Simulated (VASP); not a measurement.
All values below come from PBE GGA, VASP's PBE PAW potentials (set 64) (plane waves; VASP).

A VASP calculation is set up with these files.

### INCAR
```
ALGO=Normal
EDIFF=1E-6
EDIFFG=-0.02
ENCUT=620
GGA=PE
IBRION=2
ISIF=3
ISMEAR=1
LASPH=.True.
LCHARG=.False.
LMAXMIX=4
LREAL=.False.
LWAVE=.False.
NELM=100
NSW=40
PREC=Accurate
PSTRESS=300
SIGMA=0.1
SYSTEM=NbC
```

File KPOINTS:
```
Automatic mesh
0
G
 14 14 14
0 0 0
```

File POSCAR:
```
NbC
1.0
  0.0000000000   2.1798962529   2.1798962529
  2.1798962529   0.0000000000   2.1798962529
  2.1798962529   2.1798962529   0.0000000000
Nb C
1 1
Cartesian
  0.0000000000   0.0000000000   0.0000000000
  2.1798962529   2.1798962529   2.1798962529
```

POTCAR, in this order: Nb_sv C (PBE.64 set). Program: vasp_std.

The run wrote:

### OSZICAR
```
       N       E                     dE             d eps       ncg     rms          rms(c)
DAV:   1     0.174274715191E+03    0.17427E+03   -0.10339E+04  2496   0.164E+03
DAV:   2    -0.119415692441E+02   -0.18622E+03   -0.17890E+03  2756   0.541E+02
DAV:   3    -0.233889521903E+02   -0.11447E+02   -0.10643E+02  3676   0.104E+02
DAV:   4    -0.240772324170E+02   -0.68828E+00   -0.68320E+00  3820   0.262E+01
DAV:   5    -0.241045871565E+02   -0.27355E-01   -0.27284E-01  3828   0.424E+00    0.143E+01
DAV:   6    -0.204590216717E+02    0.36456E+01   -0.17775E+01  3844   0.390E+01    0.410E+00
DAV:   7    -0.203881731435E+02    0.70849E-01   -0.53704E-01  3280   0.847E+00    0.261E+00
DAV:   8    -0.203920352119E+02   -0.38621E-02   -0.10484E-01  3232   0.342E+00    0.620E-01
DAV:   9    -0.203895353766E+02    0.24998E-02   -0.28535E-02  3604   0.121E+00    0.324E-01
DAV:  10    -0.203896562971E+02   -0.12092E-03   -0.16087E-03  3336   0.525E-01    0.104E-01
DAV:  11    -0.203895418658E+02    0.11443E-03   -0.63833E-04  3620   0.202E-01    0.261E-02
DAV:  12    -0.203895424623E+02   -0.59648E-06   -0.27498E-05  3788   0.846E-02    0.844E-03
DAV:  13    -0.203895416283E+02    0.83400E-06   -0.77712E-06  3756   0.235E-02
   1 F= -.16510288E+02 E0= -.16509983E+02  d E =-.165103E+02
       N       E                     dE             d eps       ncg     rms          rms(c)
DAV:   1    -0.203784269814E+02    0.11115E-01   -0.40214E-02  2640   0.330E+00    0.298E-01
DAV:   2    -0.203774749179E+02    0.95206E-03   -0.34397E-03  3084   0.918E-01    0.105E-01
DAV:   3    -0.203772714959E+02    0.20342E-03   -0.78524E-04  4368   0.306E-01    0.346E-02
DAV:   4    -0.203772918738E+02   -0.20378E-04   -0.61438E-05  4252   0.642E-02    0.238E-02
DAV:   5    -0.203773159198E+02   -0.24046E-04   -0.50581E-05  4392   0.627E-02    0.150E-02
DAV:   6    -0.203773184202E+02   -0.25004E-05   -0.21074E-06  2496   0.163E-02    0.725E-03
DAV:   7    -0.203773188862E+02   -0.46599E-06   -0.12375E-06  1572   0.120E-02
   2 F= -.16510139E+02 E0= -.16509833E+02  d E =0.149290E-03
       N       E                     dE             d eps       ncg     rms          rms(c)
DAV:   1    -0.203874855503E+02   -0.10167E-01   -0.24137E-02  2648   0.256E+00    0.229E-01
DAV:   2    -0.203869281364E+02    0.55741E-03   -0.20758E-03  3072   0.711E-01    0.812E-02
DAV:   3    -0.203868062677E+02    0.12187E-03   -0.46283E-04  4620   0.236E-01    0.261E-02
DAV:   4    -0.203868134995E+02   -0.72318E-05   -0.34207E-05  4084   0.477E-02    0.184E-02
DAV:   5    -0.203868214434E+02   -0.79439E-05   -0.29678E-05  4340   0.471E-02    0.115E-02
DAV:   6    -0.203868211451E+02    0.29828E-06   -0.12406E-06  2060   0.127E-02
   3 F= -.16510301E+02 E0= -.16509996E+02  d E =-.131999E-04
```

### OUTCAR
```
------------------------ aborting loop because EDIFF is reached ----------------------------------------
  FORCE on cell =-STRESS in cart. coord.  units (eV):
  Direction    XX          YY          ZZ          XY          YZ          ZX
  --------------------------------------------------------------------------------------
  Total        3.8812350      3.8812350      3.8812350      0.0000000      0.0000000      0.0000000
  in kB      300.3649120    300.3649120    300.3649120      0.0000000      0.0000000      0.0000000
  external PRESSURE =       0.3649120 kB  Pullay stress =     300.0000000 kB
  volume of cell :       20.70
      direct lattice vectors                 reciprocal lattice vectors
     0.000000000  2.179384080  2.179384080    -0.229422617  0.229422617  0.229422617
     2.179384080 -0.000000000  2.179384080     0.229422617 -0.229422617  0.229422617
     2.179384080  2.179384080  0.000000000     0.229422617  0.229422617 -0.229422617
  FREE ENERGIE OF THE ION-ELECTRON SYSTEM (eV)
  ---------------------------------------------------
  free  energy   TOTEN  =       -20.3868211451 eV

  energy  without entropy=      -20.3859040361  energy(sigma->0) =      -20.38651544
  enthalpy is  TOTEN    =       -16.5103014896 eV   P V=        3.8765196555

 reached required accuracy - stopping structural energy minimisation
```
(Selected blocks of OUTCAR.)

File CONTCAR:
```
NbC
   1.00000000000000
     0.0000000000000000    2.1793840799593287    2.1793840799593287
     2.1793840799593287   -0.0000000000000000    2.1793840799593287
     2.1793840799593287    2.1793840799593287    0.0000000000000000
  Nb              C
     1     1
Direct
     0.0000000000000000    0.0000000000000000    0.0000000000000000
     0.5000000000000000    0.5000000000000000    0.5000000000000000
```

The compound is NbC in the rock salt structure. This run relaxes it under an external pressure of 30 GPa. Symmetry was kept, so distortions that lower it aren't found. The electron count is odd and the run is not spin-polarised, which forces a metal.
